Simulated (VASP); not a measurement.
# MgNH₂F: constrained RPA: how the levels kept from screening move one pair's Coulomb integrals

MgNH₂F, molecule in box, 5 atoms in the cell. PBE, constrained RPA for the effective Coulomb interaction; PAW potentials N_GW, Mg_GW, F_GW, H_GW (PBE set).

Room added around the molecule (Å): 8; Target states: HOMO and LUMO; Empty bands asked for: 369; Cutoff of the response function (eV): 80.

## Input

INCAR.step1:
```
ENCUT    = 490            # plane-wave cutoff, eV
PREC     = Accurate       # precision mode
ISMEAR   = -1             # smearing method
SIGMA    = 0.02           # smearing width, eV
LASPH    = T              # aspherical terms in the spheres
EDIFF    = 1E-7           # SCF threshold, eV
GGA      = PE             # functional
ALGO     = Normal         # electronic algorithm
NELM     = 150            # most SCF steps
LWAVE    = T              # write WAVECAR
LCHARG   = F              # write CHGCAR
```

INCAR.step2, as INCAR.step1 but for:
```
- NELM = 150
+ NELM = 40
+ NELMIN = 12
+ NBANDS = 377
+ LOPTICS = T
```

INCAR.step3:
```
ENCUT    = 490            # plane-wave cutoff, eV
PREC     = Accurate       # precision mode
ISMEAR   = -1             # smearing method
SIGMA    = 0.02           # smearing width, eV
LASPH    = T              # aspherical terms in the spheres
GGA      = PE             # functional
ALGO     = CRPA           # electronic algorithm
NBANDS   = 380            # bands
ENCUTGW  = 80             # cutoff of the response function
PRECFOCK = Fast         
LOCALIZED_BASIS= BLOCH        
LWAVE    = F              # write WAVECAR
LCHARG   = F              # write CHGCAR
NTARGET_STATES= 8 9           
```

INCAR.step4, as INCAR.step3 but for:
```
+ NCRPA_BANDS = 8 9
```

INCAR.step5 to INCAR.step6 change the same tag again: NCRPA_BANDS = 6 7 8 9 10, 6 7 8 9 10 11.

KPOINTS:
```
k-points
0
Gamma
  1 1 1
```

POSCAR:
```
MgH2NF
1.0
   11.1400000000      0.0000000000      0.0000000000
    0.0000000000     11.5600000000      0.0000000000
    0.0000000000      0.0000000000      9.5300000000
N Mg F H
1 1 1 2
Direct
    0.4289721800      0.5720415200      0.4868730300
    0.5383617600      0.4552249200      0.5350367200
    0.6407136500      0.3459342600      0.5800839500
    0.4290798900      0.6540657400      0.5229590800
    0.3592863500      0.5645069200      0.4199160500
```

Commands (each step's output is kept before the next begins):
```
cat potpaw_PBE.64/N_GW/POTCAR potpaw_PBE.64/Mg_GW/POTCAR potpaw_PBE.64/F_GW/POTCAR potpaw_PBE.64/H_GW/POTCAR > POTCAR
cp INCAR.step1 INCAR
mpirun -np 4 vasp_std > vasp.out
cp INCAR.step2 INCAR
mpirun -np 4 vasp_std > vasp.out
cp INCAR.step3 INCAR
mpirun -np 4 vasp_std > vasp.out
rm WFULL*.tmp
cp INCAR.step4 INCAR
mpirun -np 4 vasp_std > vasp.out
rm WFULL*.tmp
cp INCAR.step5 INCAR
mpirun -np 4 vasp_std > vasp.out
rm WFULL*.tmp
cp INCAR.step6 INCAR
mpirun -np 4 vasp_std > vasp.out
```

## Result

- Smallest screened Coulomb mean in the table (eV): 6.58
- Largest (eV): 6.61

The same integrals with different levels kept from screening:

| Transitions left out of the screening | Number of target states | Screened Coulomb mean (eV) | Screened exchange between states (eV) | Bare exchange between states (eV) |
|---|---|---|---|---|
| nothing | 2 | 6.58 | 0.14 | 0.19 |
| HOMO and LUMO (bands 8 to 9) | 2 | 6.59 | 0.16 | 0.19 |
| HOMO-2 to LUMO+1 (bands 6 to 10) | 2 | 6.60 | 0.16 | 0.19 |
| HOMO-2 to LUMO+2 (bands 6 to 11) | 2 | 6.61 | 0.16 | 0.19 |

Target levels:

| Band | Energy (eV) | Occupation |
|---|---|---|
| 8 | -5.04 | 1.00 |
| 9 | -1.78 | 0.00 |

VASP 6.6.1 took 115 s on 4 cores (AMD EPYC 9R45 (Zen 5)), a shared host.
